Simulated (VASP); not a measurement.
Given:

```
CELL_PARAMETERS angstrom
      4.55356     0.00000     0.00000
      0.00000     4.55356     0.00000
      0.00000     0.00000     2.92366
ATOMIC_POSITIONS crystal
  Ti 0.00000 0.00000 0.00000
  Ti 0.50000 0.50000 0.50000
  O  0.30400 0.30400 0.00000
  O  0.80400 0.19600 0.50000
  O  0.19600 0.80400 0.50000
  O  0.69600 0.69600 0.00000
```

Computed with LDA (Ceperley-Alder, Perdew-Zunger), VASP's LDA PAW potentials (set 64) (plane waves; VASP). Numerical set-up: 600 eV cut-off, 8×8×10 Γ-centred mesh, Gaussian smearing of 0.050 eV, potentials Ti_sv O.

Each row applies one change to this cell, which was relaxed at other settings and keeps the small stress of the first row; at a fixed cut-off the stress holds a Pulay part, so it need not integrate to ΔE exactly. Stress is in GPa, positive when the cell is compressed; gaps are those on the k-mesh, and 0.00 means metallic.

| change | ΔE (meV/atom) | σxx | σyy | σzz | largest shear component, with its sign (GPa) | largest force (eV/Å) | gap (eV) |
|---|---|---|---|---|---|---|---|
| none | 0.0 | -0.19 | -0.19 | -0.35 | 0.00 | 0.015 | 1.82 |
| uniaxial strain of +0.5 % along z with the ions relaxed | 0.4 | -1.09 | -1.09 | -2.98 | 0.00 | 0.001 | 1.80 |
| uniaxial strain of -0.5 % along z with the ions relaxed | 0.4 | 0.62 | 0.62 | 2.23 | 0.00 | 0.004 | 1.82 |
| uniaxial strain of +1.0 % along z with the ions relaxed | 1.6 | -1.93 | -1.93 | -5.47 | 0.00 | 0.001 | 1.79 |
| uniaxial strain of -1.0 % along z with the ions relaxed | 1.7 | 1.53 | 1.53 | 4.97 | 0.00 | 0.001 | 1.83 |
| uniaxial strain of +1.5 % along z with the ions relaxed | … | … | … | … | … | … | … |
| uniaxial strain of -1.5 % along z with the ions relaxed | 3.9 | 2.44 | 2.44 | 7.78 | 0.00 | 0.000 | 1.84 |
| uniaxial strain of +2.0 % along z with the ions relaxed | … | … | … | … | … | … | … |
| uniaxial strain of -2.0 % along z with the ions relaxed | 7.0 | 3.37 | 3.37 | 10.67 | 0.00 | 0.000 | 1.85 |
| uniaxial strain of +2.5 % along z with the ions relaxed | 9.7 | -4.37 | -4.37 | -12.52 | 0.00 | 0.005 | 1.75 |
| uniaxial strain of -2.5 % along z with the ions relaxed | 11.0 | 4.31 | 4.31 | 13.64 | 0.00 | 0.000 | 1.86 |
| uniaxial strain of +3.0 % along z with the ions relaxed | 13.8 | -5.14 | -5.14 | -14.71 | 0.00 | 0.000 | 1.74 |
| uniaxial strain of -3.0 % along z with the ions relaxed | 15.9 | 5.28 | 5.28 | 16.70 | 0.00 | 0.000 | 1.86 |

What belongs in the gaps?

- uniaxial strain of +2.0 % along z with the ions relaxed, ΔE (meV/atom): 6.2
- uniaxial strain of +2.0 % along z with the ions relaxed, σxx: -3.57
- uniaxial strain of +2.0 % along z with the ions relaxed, σyy: -3.57
- uniaxial strain of +2.0 % along z with the ions relaxed, σzz: -10.24
- uniaxial strain of +2.0 % along z with the ions relaxed, largest shear component, with its sign (GPa): 0.00
- uniaxial strain of +2.0 % along z with the ions relaxed, largest force (eV/Å): 0.002
- uniaxial strain of +2.0 % along z with the ions relaxed, gap (eV): 1.77
- uniaxial strain of +1.5 % along z with the ions relaxed, ΔE (meV/atom): 3.5
- uniaxial strain of +1.5 % along z with the ions relaxed, σxx: -2.75
- uniaxial strain of +1.5 % along z with the ions relaxed, σyy: -2.75
- uniaxial strain of +1.5 % along z with the ions relaxed, σzz: -7.89
- uniaxial strain of +1.5 % along z with the ions relaxed, largest shear component, with its sign (GPa): 0.00
- uniaxial strain of +1.5 % along z with the ions relaxed, largest force (eV/Å): 0.000
- uniaxial strain of +1.5 % along z with the ions relaxed, gap (eV): 1.78

Failed runs are left out, and for metals the shear rows, which the mesh's noise covers.

The compound is TiO2 in the rutile structure.
